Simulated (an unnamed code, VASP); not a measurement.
# HfO2: VASP beside the unnamed code, part 2 of 2

Wanted: the spread between two codes on one cell, functional and k mesh. Of the first pair: The structure shown is frame 165 of the unnamed code's trajectory.

VASP 6.6.1 and the unnamed code.

So far. Step 4 (Side by side): The forces differ by 357 meV/Å r.m.s., which is 17.2 % of the r.m.s. force of 2.073 eV/Å (both taken over all components). Step 5 (unnamed code: dynamics, LDA): This is the run of step 2 again, met here at its other cell.

### 6. VASP: single point, LDA, pair 2

Level of this step: LDA; plane waves and PAW (Hf_pv, O) (VASP).

The same cell, functional (in two slightly different forms), mesh and smearing now go to VASP, with its own data sets.

Input file INCAR:

```
SYSTEM = HfO2
PREC = Accurate
ENCUT = 520
EDIFF = 1E-06
NELM = 120
ISMEAR = -1
SIGMA = 0.1
LREAL = Auto
ALGO = Normal
GGA = PW92
NBANDS = 160
LASPH = .TRUE.
LORBIT = 11
LWAVE = .FALSE.
LCHARG = .FALSE.
ISIF = 2
GGA_COMPAT = .FALSE.
EFERMI = MIDGAP
```

Input file POSCAR:

```
HfO2
1.0
    7.9334639044      0.0000000000      0.0000000000
    0.0000000000      7.9334639044      0.0000000000
    0.0000000000      0.0000000000      7.9334639044
Hf O
12 24
Direct
    0.6874938949      0.7071453362      0.6484026476
    0.0770582695      0.9082163846      0.4582401891
    0.2531383547      0.8538774590      0.7772759887
    0.9323307056      0.1146185458      0.0297229562
    0.8004305656      0.3627336098      0.2872840953
    0.2695698910      0.4034351248      0.7687628095
    0.5269454869      0.7780497995      0.1214276653
    0.5405230366      0.1165354770      0.4877883163
    0.6721253244      0.3789865355      0.8899992595
    0.9895997631      0.6923081855      0.0431498901
    0.3829198742      0.1663275986      0.1474562706
    0.2171613838      0.4403768697      0.3938476355
    0.3845552254      0.9381061148      0.9852233645
    0.9020686286      0.3774145866      0.9686916198
    0.3549594520      0.6120361873      0.2389230004
    0.1296489166      0.3520720626      0.5889849700
    0.7453679724      0.1059485504      0.8841980104
    0.4881276384      0.8686303974      0.6861062287
    0.5400092635      0.0190755384      0.2796743045
    0.8230708652      0.2159888821      0.4987860344
    0.0217981827      0.5346951913      0.2597890436
    0.4935643556      0.2965541948      0.7218174897
    0.4414116006      0.3779341579      0.4448422584
    0.2229157429      0.2408686827      0.9360300865
    0.1474391280      0.6150384068      0.8501118908
    0.9352666116      0.1620094465      0.2566799351
    0.2167105089      0.0533034504      0.5877377217
    0.8148295723      0.6415013746      0.8480455802
    0.5125164807      0.6373592999      0.8816417379
    0.2159568658      0.1962468121      0.3188043748
    0.9028593299      0.8338154662      0.6008433463
    0.7938509680      0.8254815398      0.1362248588
    0.5837554763      0.2876553076      0.1171891637
    0.2376305007      0.7157584718      0.5506168620
    0.0553848868      0.8993122154      0.9454717498
    0.7350036592      0.5566231917      0.4830413356
```

Input file KPOINTS:

```
Automatic mesh
0
Gamma
1 1 1
0 0 0
```

PAW data sets: Hf_pv and O (LDA family, release 64).

The run is started by

```
mpirun -np 4 vasp_gam
```

Output:

```text
[banner, memory and clock lines left out]
running    4 mpi-ranks, on    1 nodes
[...]
[... a notice as in an earlier step ...]

 LDA part: xc-table for (Slater(with rela. corr.)+PW92), standard interpolation
 POSCAR, INCAR and KPOINTS ok, starting setup
[...]
entering main loop
       N       E                     dE             d eps       ncg     rms          rms(c)
DAV:   1     0.239931655631E+04    0.23993E+04   -0.16869E+05   320   0.170E+03
DAV:   2    -0.224527614592E+03   -0.26238E+04   -0.25153E+04   392   0.457E+02
DAV:   3    -0.434562368634E+03   -0.21003E+03   -0.20838E+03   376   0.114E+02
DAV:   4    -0.439689219934E+03   -0.51269E+01   -0.51003E+01   376   0.192E+01
[...]
DAV:  16    -0.366381435951E+03    0.30451E-04   -0.10804E-04   416   0.304E-02    0.483E-02
DAV:  17    -0.366381432310E+03    0.36407E-05   -0.39834E-05   344   0.169E-02    0.231E-02
DAV:  18    -0.366381431927E+03    0.38284E-06   -0.57675E-06   344   0.754E-03
   1 F= -.36638143E+03 E0= -.36637591E+03  d E =-.110440E-01
```

From OUTCAR (step 6):

```text
  Total      -18.0957704    -42.0457112      4.7162444     -7.4938973      0.7964922     -1.1877909
  in kB      -58.0629517   -134.9098734     15.1327665    -24.0452760      2.5556628     -3.8112026
  external PRESSURE =     -59.2800195 kB  Pullay stress =       0.0000000 kB

 POSITION                                       TOTAL-FORCE (eV/Angst)
 -----------------------------------------------------------------------------------
      5.45421      5.61011      5.14408         0.472905      2.392751      3.379372
      0.61134      7.20530      3.63543         0.366153     -0.187143      0.363810
      2.00826      6.77421      6.16649         1.215360     -1.400374     -1.054183
      7.39661      0.90932      0.23581         1.799252     -0.829633     -5.877450
      6.35019      2.87773      2.27916         0.311142      1.912365      4.289459
      2.13862      3.20064      6.09895         0.148212      1.487114      1.284877
      4.18050      6.17263      0.96334        -0.967798     -1.777428     -1.744846
      4.28822      0.92453      3.86985         0.626653      4.294767      8.250349
      5.33228      3.00668      7.06078        -0.513975     -0.736863     -1.535027
      7.85095      5.49240      0.34233        -2.556998     -4.526858     -2.139641
      3.03788      1.31955      1.16984        -3.443444     -1.265744     -4.430021
      1.72284      3.49371      3.12458         0.155051      3.103318     -2.451260
      3.05085      7.44243      7.81623         0.746612      0.486009      2.851286
      7.15653      2.99420      7.68508         0.821884     -1.186234      2.785898
[...]
-----------------------------------------------------------------------------------
    total drift:                                0.009639     -0.006285      0.030454

  FREE ENERGIE OF THE ION-ELECTRON SYSTEM (eV)
  ---------------------------------------------------
  free  energy   TOTEN  =      -366.3814319271 eV

  energy  without entropy=     -366.3703878939  energy(sigma->0) =     -366.37590991

[... 2 parts as in an earlier step ...]

[... 1 further part left out ...]
[key lines of the parts left out:]
E-fermi :   2.9500
```

The run ends at a pressure of -5.93 GPa, with forces up to 9.3 eV/Å.

### 7. Differences

What differs besides the data sets and the points named for the pairs above, as far as they apply: the data sets hold 456 valence electrons in the unnamed code (on its PAW soft_1 files) and 264 in VASP. Total energies have different zeros and are not compared.

Forces on 8 of the 36 atoms, those with the largest forces and the largest differences (eV/Å; atoms numbered as in POSCAR):

```csv
atom,"unnamed code x, y, z","VASP x, y, z"
Hf4,"2.272, -1.008, -6.449","1.799, -0.830, -5.877"
Hf8,"0.644, 4.737, 9.292","0.627, 4.295, 8.250"
Hf10,"-2.638, -5.020, -1.805","-2.557, -4.527, -2.140"
Hf11,"-3.781, -1.550, -4.723","-3.443, -1.266, -4.430"
O19,"-0.396, -3.383, -2.950","-0.519, -2.796, -1.910"
O20,"-5.329, 0.153, -0.218","-5.359, 0.183, -0.333"
O23,"4.069, -3.709, -0.770","3.534, -3.593, -0.901"
O36,"0.349, -3.256, -4.078","0.107, -2.508, -3.282"
```

The forces differ by 356 meV/Å r.m.s., which is 16.6 % of the r.m.s. force of 2.144 eV/Å (both taken over all components).

### 8. The unnamed code: dynamics, LDA

One frame of this run of dynamics is then solved in both programs, so the motion causes no difference.

The structure compared here is frame 495 of the unnamed code's trajectory.

This is the run of step 2 again, met here at its other cell.

### 9. VASP: single point, LDA, pair 3

The same cell, functional (in two slightly different forms), mesh and smearing now go to VASP, with its own data sets.

INCAR is that of step 6.

Input file POSCAR:

```
HfO2
1.0
    7.9334639044      0.0000000000      0.0000000000
    0.0000000000      7.9334639044      0.0000000000
    0.0000000000      0.0000000000      7.9334639044
Hf O
12 24
Direct
    0.7269863542      0.7753126597      0.6364996502
    0.0446992643      0.0974946139      0.4126893422
    0.2569699723      0.8275537746      0.7915686106
    0.9525555408      0.1690239108      0.0495315797
    0.7573771145      0.4465765576      0.3628060876
    0.2441529984      0.4135149589      0.7777382080
    0.4507322455      0.6900568360      0.1244111036
    0.4684141813      0.1266014457      0.5125455979
    0.6542033924      0.3954291641      0.9172579705
    0.9547029004      0.7139235860      0.0687109820
    0.4031829020      0.1276789070      0.1467337614
    0.2635915440      0.4889257765      0.3986595311
    0.4046585500      0.9036739924      0.9890447722
    0.8489732840      0.4778021361      0.0396952831
    0.2452372663      0.6849995242      0.2339698047
    0.0530787062      0.3680389846      0.5981151559
    0.7558965386      0.1829256448      0.8942743152
    0.5131886965      0.9161902029      0.6365741448
    0.4657970395      0.9314556780      0.2921500656
    0.6011142242      0.2634550337      0.3750506760
    0.0071187184      0.5412926878      0.3673391642
    0.4681324633      0.2456161676      0.7148756292
    0.2740008685      0.2289232070      0.3568587485
    0.1445179576      0.2949795988      0.9826858732
    0.1232379717      0.6247969436      0.9214914302
    0.8489052179      0.2088166173      0.2670624113
    0.2441719057      0.9814054741      0.5881612441
    0.7907832034      0.7910289976      0.9000542621
    0.4614609765      0.5879857848      0.8586882081
    0.1118038742      0.0192836322      0.1905383346
    0.8786909461      0.9177950505      0.5004469735
    0.7027799039      0.6340689339      0.2079347710
    0.4843266505      0.4009549975      0.1564120055
    0.3087264314      0.6362504526      0.5828373401
    0.0749361196      0.9303809898      0.9280893048
    0.6923567141      0.5240904919      0.5717465983
```

KPOINTS is that of step 6.

The run is started by

```
mpirun -np 4 vasp_gam
```

Output:

```text
[... set-up lines as in an earlier step ...]
 entering main loop
       N       E                     dE             d eps       ncg     rms          rms(c)
DAV:   1     0.241228906184E+04    0.24123E+04   -0.16897E+05   328   0.170E+03
DAV:   2    -0.234035515050E+03   -0.26463E+04   -0.25577E+04   400   0.460E+02
DAV:   3    -0.438287194688E+03   -0.20425E+03   -0.20274E+03   376   0.114E+02
DAV:   4    -0.443153001201E+03   -0.48658E+01   -0.48460E+01   384   0.188E+01
[...]
DAV:  15    -0.371217327894E+03   -0.32012E-05   -0.44996E-05   400   0.211E-02    0.299E-02
DAV:  16    -0.371217326748E+03    0.11458E-05   -0.93791E-06   416   0.109E-02    0.152E-02
DAV:  17    -0.371217326721E+03    0.27325E-07   -0.27985E-06   264   0.491E-03
   1 F= -.37121733E+03 E0= -.37121464E+03  d E =-.538097E-02
```

From OUTCAR (step 9):

```text
  Total      -35.4087911    -38.2909924    -17.9920382      2.5101376     -5.5713823     -2.0413585
  in kB     -113.6143351   -122.8623036    -57.7301114      8.0541471    -17.8766029     -6.5500003
  external PRESSURE =     -98.0689167 kB  Pullay stress =       0.0000000 kB

 POSITION                                       TOTAL-FORCE (eV/Angst)
 -----------------------------------------------------------------------------------
      5.76752      6.15092      5.04965        -1.046316      1.670705      2.228449
      0.35462      0.77347      3.27406        -0.106380     -1.358289      3.006766
      2.03866      6.56537      6.27988         0.807177      0.899206     -1.158815
      7.55706      1.34095      0.39296         1.036111     -1.277806     -2.732013
      6.00862      3.54290      2.87831         4.088375      1.035543     -3.577060
      1.93698      3.28061      6.17016        -1.592348      0.937271      0.543495
      3.57587      5.47454      0.98701         3.567106      1.943971     -1.452428
      3.71615      1.00439      4.06626        -2.172231     -5.358199      1.105082
      5.19010      3.13712      7.27703        -1.260662      2.708568     -0.415135
      7.57410      5.66389      0.54512        -0.293426      0.291610      0.029881
      3.19864      1.01294      1.16411        -1.319389     -2.812677      0.992792
      2.09119      3.87887      3.16275        -5.439471      2.197675     -0.823824
      3.21034      7.16927      7.84655        -0.160012      1.111394     -0.556090
      6.73530      3.79063      0.31492         0.460946     -2.884995     -1.884077
[...]
-----------------------------------------------------------------------------------
    total drift:                               -0.003273     -0.004259      0.015466

  FREE ENERGIE OF THE ION-ELECTRON SYSTEM (eV)
  ---------------------------------------------------
  free  energy   TOTEN  =      -371.2173267210 eV

  energy  without entropy=     -371.2119457469  energy(sigma->0) =     -371.21463623

[... 2 parts as in an earlier step ...]

[... 1 further part left out ...]
[key lines of the parts left out:]
E-fermi :   2.9809
```

The run ends at a pressure of -9.81 GPa, with forces up to 5.9 eV/Å.

### 10. Side by side

What differs besides the data sets and the points named for the pairs above, as far as they apply: the data sets hold 456 valence electrons in the unnamed code (on its PAW soft_1 files) and 264 in VASP. Total energies have different zeros and are not compared.

Forces on 8 of the 36 atoms, those with the largest forces and the largest differences (eV/Å; atoms numbered as in POSCAR):

```csv
atom,"unnamed code x, y, z","VASP x, y, z"
Hf5,"4.586, 1.020, -4.261","4.088, 1.036, -3.577"
Hf7,"4.395, 1.855, -1.868","3.567, 1.944, -1.452"
Hf8,"-2.593, -5.981, 0.896","-2.172, -5.358, 1.105"
Hf12,"-5.434, 1.920, -1.136","-5.439, 2.198, -0.824"
O15,"-0.968, -1.578, 1.083","-0.143, -1.631, 0.688"
O18,"4.161, -2.701, 1.036","4.136, -2.615, 0.996"
O22,"-1.815, 4.214, 4.015","-1.798, 3.929, 3.433"
O36,"-0.639, 2.821, 4.318","-0.367, 2.605, 3.508"
```

The forces differ by 262 meV/Å r.m.s., which is 13.6 % of the r.m.s. force of 1.918 eV/Å (both taken over all components).

### 11. Results

* r.m.s. force difference (single point, LDA, pair 1): 17 % of the r.m.s. force
* r.m.s. force difference (single point, LDA, pair 2): 17 % of the r.m.s. force
* r.m.s. force difference (single point, LDA, pair 3): 14 % of the r.m.s. force

The r.m.s. force difference is 17 % of the r.m.s. force (single point, LDA, pair 1), beyond the 3 % picked in this series as the mark of a large difference. The data sets hold unlike numbers of valence electrons (456 in the unnamed code and 264 in VASP), so part of the differences may come from the potentials. What causes the difference of the single point, LDA, pair 1 pair stays open here; the unnamed code's own log doubts the convergence of this run. What causes the difference of the single point, LDA, pair 2 pair stays open here; the unnamed code's own log doubts the convergence of this run. What causes the difference of the single point, LDA, pair 3 pair stays open here; the unnamed code's own log doubts the convergence of this run. 6 further pairs of this series are not shown here. Such differences can come from data sets, numerical settings and the points named under the comparisons, not from the functional's error against experiment.

[Lines on the potential files, build, host, timing and source positions are cut from VASP's logs without a mark.]

[Logs are printed without paths, hosts, clocks, repeated set-up lines and the standing remarks that a program may print on its own settings, such as how far it seeks lower states.]

[Hosts, paths, dates, database ids (printed as entryN), source tags and the programs' standing remarks are cut or masked in the printed files.]

[VASP runs that did not converge can be left out without a line of their own.]
